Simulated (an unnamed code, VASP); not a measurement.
## C ((11,0) graphene nanotube bundle) in two plane-wave programs

One calculation is typed for both programs; each brings its own data sets. How far apart do they land? Of the first pair: The structure shown is the start of the unnamed-code relaxation below; VASP solves that cell, so the two are compared at the walk's first step.

Method: plane waves, with VASP 6.6.1 beside it; PBEsol, in the unnamed code.

## Step 1: Starting point

The cell holds 176 atoms: 176 C. Cell: a = 11.913 Å, b = 11.913 Å, c = 17.043 Å, α = 90.0°, β = 90.0°, γ = 120.0°. It derives from C (graphene). As first built, before any earlier steps moved the atoms or strained the cell (in the runner's words): graphene sheet (a = 2.46 A) rolled into an (11,0) tube of diameter 8.61 A, 4 periods, hexagonal bundle with 3.3 A between walls; then minimised and run for 3 ps at 600 K (NVT) with a classical potential, last frame taken. The structure's axis is c.

## Step 2: unnamed code: relaxation, PBEsol

The unnamed code runs on its default PAW (the set named soft_2) files.

The two programs are compared at the cell with which this relaxation starts, whose forces are those of its first step.

input.yaml

```yaml
crystal:
  lattice:
    - [11.91347, 0.0, 0.0]
    - [-5.95673, 10.31736, 0.0]
    - [0.0, 0.0, 17.04338]
  atoms:
    - { symbol: C, position: [0.23253, 0.8022, 0.07902] }
    - { symbol: C, position: [0.29448, 0.92074, 0.04159] }
    - { symbol: C, position: [0.3486, 0.03596, 0.07827] }
    - { symbol: C, position: [0.39406, 0.15318, 0.04056] }
    - { symbol: C, position: [0.31807, 0.92481, 0.20604] }
    - { symbol: C, position: [0.36328, 0.04071, 0.16085] }
    - { symbol: C, position: [0.40124, 0.26297, 0.08287] }
    - { symbol: C, position: [0.37033, 0.3448, 0.04254] }
    - { symbol: C, position: [0.39647, 0.15135, 0.20514] }
    - { symbol: C, position: [0.41948, 0.26996, 0.16591] }
    - { symbol: C, position: [0.30562, 0.39482, 0.08631] }
    - { symbol: C, position: [0.21547, 0.40878, 0.04371] }
    - { symbol: C, position: [0.39213, 0.35689, 0.20626] }
    - { symbol: C, position: [0.30845, 0.39445, 0.16684] }
    - { symbol: C, position: [0.1098, 0.3969, 0.0818] }
    - { symbol: C, position: [0.98867, 0.35111, 0.04068] }
    - { symbol: C, position: [0.2236, 0.42331, 0.20834] }
    - { symbol: C, position: [0.11361, 0.40681, 0.16278] }
    - { symbol: C, position: [0.87777, 0.27632, 0.08692] }
    - { symbol: C, position: [0.76091, 0.19395, 0.04462] }
    - { symbol: C, position: [0.99468, 0.34929, 0.20755] }
    - { symbol: C, position: [0.87639, 0.26903, 0.17091] }
    - { symbol: C, position: [0.67764, 0.07386, 0.08185] }
    - { symbol: C, position: [0.60724, 0.95377, 0.04219] }
    - { symbol: C, position: [0.76487, 0.18066, 0.21212] }
    - { symbol: C, position: [0.66718, 0.06974, 0.1662] }
    - { symbol: C, position: [0.578, 0.8355, 0.08489] }
    - { symbol: C, position: [0.60045, 0.74802, 0.0419] }
    - { symbol: C, position: [0.5925, 0.94834, 0.20717] }
    - { symbol: C, position: [0.57538, 0.83676, 0.17124] }
[... 140 atom lines left out ...]
    - { symbol: C, position: [0.01194, 0.62178, 0.83067] }
    - { symbol: C, position: [0.13477, 0.69763, 0.79052] }
    - { symbol: C, position: [0.89365, 0.58227, 0.95374] }
    - { symbol: C, position: [0.01289, 0.61492, 0.91605] }
    - { symbol: C, position: [0.1363, 0.69047, 0.9558] }
    - { symbol: C, position: [0.23521, 0.81259, 0.91657] }
kpoints:
  mp_grid: { grid: [1, 1, 1] }
hamiltonian:
  xc: pbesol
scf:
  occupations: { method: gaussian, width: 0.05 }
output:
  forces: true
relax:
  f_tol: 0.05
  max_steps: 112
```

The run is started by

```sh
dft run input.yaml --threads 4 --pin off --max-ram 8192MiB --backend cpu --events-out ev --progress --plain --runs-dir out
```

Numbers of over 12 decimals in the logs are rounded to 6 here.

The program printed:

```text
Engine: dft, aarch64-unknown-linux-gnu
Pseudopotentials: kind: paw
Pseudopotential: C, paw, valence charge 4, recommended cutoff 420 eV (normal), C.paw
Functional definition: PBEsol
  exchange = pbesol_x
  correlation = pbesol_c
Crystal: 176 atoms, lattice volume = 2094.897 Å³
Basis set: ecut = 420 eV, 41001 PW (Γ), exchange–correlation on 160×160×240 points (8 copies of the dense FFT grid, shifted against one another)
Bands: 528, of which v1, the nominal top of the filled ones, is band 352 counted from 1 (351 counted from 0)
Symmetry: 1 space group operations
Space group: P1 (ITA 1), of the structure as read, at distance tolerance 1.3e-4 Å
k-points: 1
Non-local potential: C, projectors of the file, l = 0: 2, l = 1: 2, l = 2: 1
PAW form: soft (Blöchl's): semilocal exchange-correlation on the pseudo side does not see the compensation charge
PAW frozen core: C, regenerated for the run's functional, and the local potential with it (the file was generated under x = pbe(κ = 0.804, μ = 0.219515), c = pbe(β = 0.066725))
PAW one-centre angular grid: C, 110 points (default); XC on 64 Gauss nodes
Initial density: superposition of atomic densities (neutral atoms: chi_scale 0, normalization atom), corrected by the library's trained network
Initial wavefunctions: pseudopotential atomic-orbital guess
Functional: x = pbesol(κ = 0.804, μ = 0.123457), c = pbesol(β = 0.046)
SCF iter   1: F=—  HF=-43382.023884 eV  |F-HF|=—  |Δ(HF+E_count)|=         —  Δρ=4.60e-3  dr2=5.09e-1  ethr=1.77e-3  ⟨swp⟩=7.0  Hψ=2641  notcnv=0  defer=147
preconditioner: auto → Resta (q_TF=auto, 2.275 Å⁻¹)  ε∞=3.1  [insulator: Δε(μ)=0.504 eV  Ē_g=14.997 eV  σ=0.050 eV  W_gap=1.00  n_scr=426 (ndim 8)  ℏωp=21.5 eV  f_vac=0.270  D(μ)=0.00/eV (n_scr^D=0)  ε∞_Penn≈3.1  vacuum switching on, ρ_ref=1.6e-2 e/Å³]
SCF iter   2: F=—  HF=-43382.035581 eV  |F-HF|=—  |Δ(HF+E_count)|=   1.17e-2  Δρ=2.24e-3  dr2=1.20e-1  ethr=7.23e-5  ⟨swp⟩=2.0  Hψ=699  notcnv=0  defer=165
SCF iter   3: F=—  HF=-43382.076271 eV  |F-HF|=—  |Δ(HF+E_count)|=   4.07e-2  Δρ=1.13e-3  dr2=9.10e-2  ethr=1.70e-5  ⟨swp⟩=2.0  Hψ=585  notcnv=0  defer=165
SCF iter   4: F=—  HF=-43382.085408 eV  |F-HF|=—  |Δ(HF+E_count)|=   9.14e-3  Δρ=4.27e-4  dr2=8.47e-3  ethr=1.29e-5  ⟨swp⟩=2.0  Hψ=451  notcnv=0  defer=165
SCF iter   5: F=—  HF=-43382.092126 eV  |F-HF|=—  |Δ(HF+E_count)|=   6.72e-3  Δρ=1.85e-4  dr2=1.35e-3  ethr=1.20e-6  ⟨swp⟩=2.0  Hψ=710  notcnv=0  defer=167
SCF iter   6: F=—  HF=-43382.093063 eV  |F-HF|=—  |Δ(HF+E_count)|=   9.37e-4  Δρ=7.61e-5  dr2=2.76e-4  ethr=1.92e-7  ⟨swp⟩=2.0  Hψ=570  notcnv=0  defer=167
SCF iter   7: F=—  HF=-43382.093167 eV  |F-HF|=—  |Δ(HF+E_count)|=   1.04e-4  Δρ=3.17e-5  dr2=5.48e-5  ethr=3.93e-8  ⟨swp⟩=2.0  Hψ=576  notcnv=0  defer=167
SCF iter   8: F=—  HF=-43382.093194 eV  |F-HF|=—  |Δ(HF+E_count)|=   2.73e-5  Δρ=2.04e-5  dr2=6.89e-5  ethr=7.78e-9  ⟨swp⟩=3.0  Hψ=1158  notcnv=0
SCF iter   9: F=-43382.093190 eV  HF=-43382.093190 eV  |F-HF|=5.83e-7  |Δ(HF+E_count)|=   3.54e-6  Δρ=6.89e-6  dr2=1.74e-6  ethr=7.78e-9  ⟨swp⟩=2.0  Hψ=1125  notcnv=0
SCF 1 converged in 9 iterations: F = -43382.093190 eV  dr2 = 1.74e-6
  greatest PAW one-centre occupation: 0.703 electrons in one spin orbital (limit 2), on the C atom at site 1 (counted from 0), in its partial waves of l = 0
relax step   1: F+E_penalty+E_count = -43382.09318965 eV  Δ(F+E_penalty+E_count) = +0.000e0 eV  max|allowed force component| = 4.899e0 eV/Å  Δτ_max = 0.0000 Å  (9 SCF iters, dr2 threshold 6.25e-5 eV, accepted)
Initial density: handed on by an earlier stage of this run
Initial wavefunctions: those handed on with the density
iter 1 solved again at ethr=7.80e-4 eV; its pass at ethr=3.10e-3 eV (dr2=5.49e0 eV) is discarded
SCF iter   1: F=—  HF=-43396.449944 eV  |F-HF|=—  |Δ(HF+E_count)|=         —  Δρ=2.06e-2  dr2=5.71e0  ethr=7.80e-4  ⟨swp⟩=2.0  Hψ=2285  notcnv=0  defer=163
preconditioner: auto → Resta (q_TF=auto, 2.275 Å⁻¹)  ε∞=3.1  [insulator: Δε(μ)=0.674 eV  Ē_g=14.874 eV  σ=0.050 eV  W_gap=1.00  n_scr=426 (ndim 8)  ℏωp=21.5 eV  f_vac=0.266  D(μ)=0.00/eV (n_scr^D=0)  ε∞_Penn≈3.1  vacuum switching on, ρ_ref=1.6e-2 e/Å³]
SCF iter   2: F=—  HF=-43394.802656 eV  |F-HF|=—  |Δ(HF+E_count)|=    1.65e0  Δρ=9.07e-3  dr2=8.15e-1  ethr=7.80e-4  ⟨swp⟩=2.0  Hψ=613  notcnv=0  defer=163
SCF iter   3: F=—  HF=-43394.615761 eV  |F-HF|=—  |Δ(HF+E_count)|=   1.87e-1  Δρ=2.28e-3  dr2=2.67e-1  ethr=1.16e-4  ⟨swp⟩=2.0  Hψ=681  notcnv=0  defer=167
SCF iter   4: F=—  HF=-43394.593909 eV  |F-HF|=—  |Δ(HF+E_count)|=   2.19e-2  Δρ=9.91e-4  dr2=1.00e-1  ethr=3.79e-5  ⟨swp⟩=2.0  Hψ=547  notcnv=0  defer=167
SCF iter   5: F=—  HF=-43394.585324 eV  |F-HF|=—  |Δ(HF+E_count)|=   8.59e-3  Δρ=4.12e-4  dr2=4.45e-3  ethr=1.42e-5  ⟨swp⟩=1.0  Hψ=528  notcnv=0  defer=167
[...]
- { symbol: C, position: [0.768132, 0.187643, 0.458390] }
    - { symbol: C, position: [0.679821, 0.073827, 0.416547] }
    - { symbol: C, position: [0.586905, 0.839254, 0.333349] }
    - { symbol: C, position: [0.588831, 0.736786, 0.291616] }
    - { symbol: C, position: [0.618089, 0.954622, 0.458416] }
    - { symbol: C, position: [0.586909, 0.839277, 0.416609] }
    - { symbol: C, position: [0.623896, 0.655532, 0.333392] }
    - { symbol: C, position: [0.688633, 0.601151, 0.291567] }
    - { symbol: C, position: [0.588863, 0.736856, 0.458361] }
    - { symbol: C, position: [0.623932, 0.655570, 0.416612] }
    - { symbol: C, position: [0.779089, 0.578937, 0.333449] }
    - { symbol: C, position: [0.888203, 0.591493, 0.291612] }
    - { symbol: C, position: [0.688662, 0.601220, 0.458457] }
    - { symbol: C, position: [0.779099, 0.578938, 0.416595] }
    - { symbol: C, position: [0.00654973, 0.637966, 0.333360] }
    - { symbol: C, position: [0.124321, 0.713019, 0.291606] }
    - { symbol: C, position: [0.888221, 0.591479, 0.458400] }
    - { symbol: C, position: [0.00655726, 0.637933, 0.416629] }
    - { symbol: C, position: [0.124330, 0.713064, 0.458371] }
    - { symbol: C, position: [0.231756, 0.811914, 0.416553] }
    - { symbol: C, position: [0.231750, 0.811952, 0.583418] }
    - { symbol: C, position: [0.319603, 0.925951, 0.541549] }
    - { symbol: C, position: [0.381081, 0.045183, 0.583403] }
    - { symbol: C, position: [0.412794, 0.160703, 0.541622] }
[...]
- { symbol: C, position: [0.688771, 0.601331, 0.958408] }
    - { symbol: C, position: [0.779188, 0.578928, 0.916590] }
    - { symbol: C, position: [0.00658328, 0.637586, 0.833381] }
    - { symbol: C, position: [0.124348, 0.712766, 0.791628] }
    - { symbol: C, position: [0.888217, 0.591201, 0.958389] }
    - { symbol: C, position: [0.00658887, 0.637501, 0.916629] }
    - { symbol: C, position: [0.124392, 0.712644, 0.958366] }
    - { symbol: C, position: [0.231768, 0.811672, 0.916582] }
```

Run time: 2.2 min. Hardware: 4 threads of Arm Neoverse V2, shared host; peak memory 2.9 GiB.

The column dr2 measures how far the density is from self-consistency, as an energy; F and HF (Harris–Foulkes) agree once it is small.

## Step 3: VASP: single point, PBEsol, start cell, pair 1

The same cell, functional, mesh and smearing now go to VASP, with its own data sets.

Lines of VASP's logs that name or quote its potential files are left out.

INCAR

```
SYSTEM = C
PREC = Accurate
ENCUT = 520
EDIFF = 1E-06
NELM = 120
ISMEAR = 0
SIGMA = 0.05
LREAL = Auto
ALGO = Normal
GGA = PS
NBANDS = 475
LORBIT = 11
LWAVE = .FALSE.
LCHARG = .FALSE.
ISIF = 2
LASPH = .TRUE.
GGA_COMPAT = .FALSE.
EFERMI = MIDGAP
```

POSCAR

```
C
1.0
   11.9134700000      0.0000000000      0.0000000000
   -5.9567300000     10.3173600000      0.0000000000
    0.0000000000      0.0000000000     17.0433800000
C
176
Direct
    0.2325348348      0.8022013383      0.0790218842
    0.2944814642      0.9207394140      0.0415879949
    0.3485967505      0.0359588112      0.0782708594
    0.3940618709      0.1531787201      0.0405612032
    0.3180722995      0.9248102228      0.2060389430
    0.3632767858      0.0407080881      0.1608483763
    0.4012404950      0.2629742492      0.0828708859
    0.3703258287      0.3447975063      0.0425385106
    0.3964699083      0.1513468562      0.2051412337
    0.4194826151      0.2699624710      0.1659119259
    0.3056234745      0.3948199927      0.0863091711
    0.2154682495      0.4087770515      0.0437119867
    0.3921291577      0.3568936240      0.2062619034
    0.3084527148      0.3944516814      0.1668389721
    0.1098042069      0.3969038591      0.0817971553
    0.9886667066      0.3511072600      0.0406785509
    0.2235972662      0.4233059620      0.2083389562
    0.1136070613      0.4068094939      0.1627787446
    0.8777684188      0.2763206867      0.0869193787
    0.7609147891      0.1939546551      0.0446214307
    0.9946854023      0.3492947808      0.2075527272
    0.8763904209      0.2690320004      0.1709109343
    0.6776397525      0.0738561027      0.0818499617
    0.6072418063      0.9537711197      0.0421923351
    0.7648672522      0.1806566796      0.2121175495
    0.6671778649      0.0697368319      0.1661994276
    0.5779990474      0.8355044314      0.0848892649
    0.6004512546      0.7480208115      0.0418989661
    0.5924995346      0.9483433747      0.2071713475
    0.5753806292      0.8367644436      0.1712395077
[... 140 atom lines left out ...]
    0.0119410512      0.6217772764      0.8306685646
    0.1347712826      0.6976300139      0.7905180780
    0.8936465537      0.5822710461      0.9537427435
    0.0128963850      0.6149247482      0.9160506895
    0.1363018039      0.6904673289      0.9558021942
    0.2352117998      0.8125915932      0.9165728864
```

KPOINTS

```
Automatic mesh
0
Gamma
1 1 1
0 0 0
```

PAW data sets: C (PBE family, release 64).

The run is started by

```sh
export OMP_NUM_THREADS=3
mpirun -np 1 vasp_gam
```

The program printed:

```text
[banner, memory and clock lines left out]
running    1 mpi-ranks, on    1 nodes
[...]
Offloading initialized ...    1 GPUs detected
[...]
|                                                                             |
|               ----> ADVICE to this user running VASP <----                  |
|                                                                             |
|     You enforced a specific xc type in the INCAR file but a different       |
|     [... a line on the potential file left out ...]
|     I HOPE YOU KNOW WHAT YOU ARE DOING!                                     |
|                                                                             |

 LDA part: xc-table for (Slater+PW92), standard interpolation
 POSCAR, INCAR and KPOINTS ok, starting setup
[...]
entering main loop
       N       E                     dE             d eps       ncg     rms          rms(c)
DAV:   1     0.609139841270E+04    0.60914E+04   -0.38545E+05   974   0.142E+03
DAV:   2    -0.105416437799E+04   -0.71456E+04   -0.67762E+04  1345   0.342E+02
DAV:   3    -0.175255228118E+04   -0.69839E+03   -0.68819E+03  1124   0.111E+02
DAV:   4    -0.177478266185E+04   -0.22230E+02   -0.22132E+02  1180   0.220E+01
[...]
DAV:  18    -0.166206124964E+04   -0.58437E-05   -0.44121E-06   868   0.336E-03    0.146E-03
DAV:  19    -0.166206125135E+04   -0.17158E-05   -0.54566E-07   724   0.123E-03    0.976E-04
DAV:  20    -0.166206125157E+04   -0.22026E-06   -0.14903E-07   700   0.689E-04
   1 F= -.16620613E+04 E0= -.16620613E+04  d E =-.577221E-12
```

OUTCAR, selected parts (step 3):

```text
  FREE ENERGIE OF THE ION-ELECTRON SYSTEM (eV)
  ---------------------------------------------------
  free  energy   TOTEN  =     -1662.0612515711 eV

  energy  without entropy=    -1662.0612515711  energy(sigma->0) =    -1662.06125157
```

The run ends at a pressure of 3.47 GPa, with forces up to 5.4 eV/Å.

## Step 4: Side by side

Known differences besides the potentials themselves: the cutoff is 420 eV in the unnamed code and 520 eV in VASP (PREC = Accurate, projectors in real space); the unnamed code makes its cores anew for this functional, VASP keeps those of its PBE data sets. Total energies have different zeros and are not compared.

Forces on 10 of the 176 atoms, those with the largest forces and the largest differences (eV/Å; atoms numbered as in POSCAR):

```csv
atom,"unnamed code x, y, z","VASP x, y, z"
C30,"-1.816, 1.431, -4.899","-1.832, 1.421, -4.911"
C49,"1.528, 2.362, 3.557","1.544, 2.370, 3.571"
C66,"-3.373, -1.215, -3.353","-3.380, -1.217, -3.355"
C78,"-4.807, 1.067, -0.070","-4.826, 1.073, -0.064"
C80,"-1.671, -1.441, 4.471","-1.675, -1.451, 4.466"
C88,"-2.108, 0.805, -0.717","-2.085, 0.774, -0.720"
C107,"-1.118, -1.450, 2.784","-1.135, -1.441, 2.817"
C113,"-2.482, -2.795, -2.601","-2.504, -2.804, -2.598"
C137,"1.404, -0.658, -4.782","1.406, -0.656, -4.787"
C138,"-0.611, -2.513, -3.716","-0.587, -2.524, -3.744"
```

The forces differ by 12 meV/Å r.m.s., which is 0.8 % of the r.m.s. force of 1.506 eV/Å (both taken over all components). Where the cell holds vacuum, a pressure given here is an average over it and none of the material.

## Step 5: unnamed code: relaxation, PBEsol

This run makes the geometry at which the two programs are then compared.

The structure compared here is the end of the unnamed-code relaxation.

This is the run of step 2 again, met here at its other cell.

## Step 6: VASP: single point, PBEsol, relaxed atoms in a fixed cell, pair 2

The same cell, functional, mesh and smearing now go to VASP, with its own data sets.

INCAR is that of step 3.

POSCAR

```
C
1.0
   11.9134700000      0.0000000000      0.0000000000
   -5.9567300000     10.3173600000      0.0000000000
    0.0000000000      0.0000000000     17.0433800000
C
176
Direct
    0.2316600000      0.8117200000      0.0834000000
    0.3193000000      0.9258000000      0.0415600000
    0.3807400000      0.0450800000      0.0833500000
    0.4124500000      0.1606000000      0.0416000000
    0.3193500000      0.9258800000      0.2083500000
    0.3808300000      0.0451300000      0.1665500000
    0.4111300000      0.2634000000      0.0833200000
    0.3764900000      0.3449500000      0.0415800000
    0.4126200000      0.1606700000      0.2083000000
    0.4112300000      0.2634400000      0.1665800000
    0.3120200000      0.3995700000      0.0834200000
    0.2213400000      0.4215200000      0.0415900000
    0.3766700000      0.3450200000      0.2083600000
    0.3120800000      0.3995900000      0.1665800000
    0.1120400000      0.4085400000      0.0834000000
    0.9935200000      0.3616700000      0.0417000000
    0.2214000000      0.4215600000      0.2084100000
    0.1120600000      0.4085400000      0.1666100000
    0.8757500000      0.2864500000      0.0834400000
    0.7681200000      0.1878900000      0.0416300000
    0.9936200000      0.3615500000      0.2084000000
    0.8757600000      0.2862800000      0.1667200000
    0.6798800000      0.0739700000      0.0834400000
    0.6181500000      0.9547200000      0.0416000000
    0.7680700000      0.1876200000      0.2084400000
    0.6797700000      0.0738800000      0.1665500000
    0.5868000000      0.8392700000      0.0833600000
    0.5888400000      0.7368900000      0.0416200000
    0.6179900000      0.9546000000      0.2083700000
    0.5867300000      0.8392100000      0.1666100000
[... 140 atom lines left out ...]
    0.0065800000      0.6375900000      0.8333800000
    0.1243500000      0.7127700000      0.7916300000
    0.8882200000      0.5912000000      0.9583900000
    0.0065900000      0.6375000000      0.9166300000
    0.1243900000      0.7126400000      0.9583700000
    0.2317700000      0.8116700000      0.9165800000
```

KPOINTS is that of step 3.

The program printed:

```text
[banner, memory and clock lines left out]
running    1 mpi-ranks, on    1 nodes
[...]
Offloading initialized ...    1 GPUs detected
[...]
[... a notice as in an earlier step ...]

 LDA part: xc-table for (Slater+PW92), standard interpolation
 POSCAR, INCAR and KPOINTS ok, starting setup
[...]
entering main loop
       N       E                     dE             d eps       ncg     rms          rms(c)
DAV:   1     0.608948573875E+04    0.60895E+04   -0.38488E+05   974   0.142E+03
DAV:   2    -0.105624755511E+04   -0.71457E+04   -0.67741E+04  1348   0.341E+02
DAV:   3    -0.176351834559E+04   -0.70727E+03   -0.69653E+03  1140   0.110E+02
DAV:   4    -0.178612165719E+04   -0.22603E+02   -0.22513E+02  1172   0.214E+01
[...]
DAV:  15    -0.167757923285E+04   -0.95542E-04   -0.87311E-05  1052   0.114E-02    0.791E-03
DAV:  16    -0.167757925120E+04   -0.18351E-04   -0.11810E-05  1036   0.448E-03    0.338E-03
DAV:  17    -0.167757925172E+04   -0.52122E-06   -0.51740E-06   860   0.271E-03
   1 F= -.16775793E+04 E0= -.16775793E+04  d E =-.223516E-30
```

From OUTCAR (step 6):

```text
  FREE ENERGIE OF THE ION-ELECTRON SYSTEM (eV)
  ---------------------------------------------------
  free  energy   TOTEN  =     -1677.5792517186 eV

  energy  without entropy=    -1677.5792517186  energy(sigma->0) =    -1677.57925172
```

The run ends at a pressure of 1.00 GPa, with forces up to 0.038 eV/Å.

## Step 7: Comparison

Both answers:

```
              quantity  unnamed  VASP  difference
gap on the k mesh (eV)   0.823  0.823       0.000
```

The largest component of a force difference here is 20 meV/Å. A gap on the mesh is an upper bound, since the band edges may lie between its points. Where the cell holds vacuum, a pressure given here is an average over it and none of the material.

## Step 8: Results

```json
{
 "r.m.s. force difference (single point, PBEsol, start cell, pair 1)": "0.83 % of the r.m.s. force",
 "difference in gap on the k mesh (single point, PBEsol, relaxed atoms in a fixed cell, pair 2)": "4.0e-4 eV",
 "r.m.s. force difference (single point, PBEsol, relaxed atoms in a fixed cell, pair 2)": "9.3 meV/Å"
}
```

What this shows: The r.m.s. force difference is 9.3 meV/Å (single point, PBEsol, relaxed atoms in a fixed cell, pair 2), within the 12 meV/Å picked in this series as the mark of a large difference. Such differences can come from data sets, numerical settings and the points named under the comparisons, not from the functional's error against experiment.

[Lines on the potential files, build, host, timing and source positions are cut from VASP's logs without a mark.]

[Logs are printed without paths, hosts, clocks, repeated set-up lines and the standing remarks that a program may print on its own settings, such as how far it seeks lower states.]

[Hosts, paths, dates, database ids (printed as entryN), source tags and the programs' standing remarks are cut or masked in the printed files.]

[VASP runs that did not converge can be left out without a line of their own.]
